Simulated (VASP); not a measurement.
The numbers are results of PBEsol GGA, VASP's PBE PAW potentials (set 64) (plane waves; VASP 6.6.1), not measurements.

Gaps are without spin-orbit coupling.

Question: Order these relaxed crystals by band gap, smallest first: LiBr, Fm-3m (225); MgZnO2, P3m1 (156); SiS2, I-42d (122); TePb2S, R-3m (166).

Answer: TePb2S, R-3m (166) (0.40 eV), MgZnO2, P3m1 (156) (1.69 eV), SiS2, I-42d (122) (2.95 eV), LiBr, Fm-3m (225) (4.98 eV)
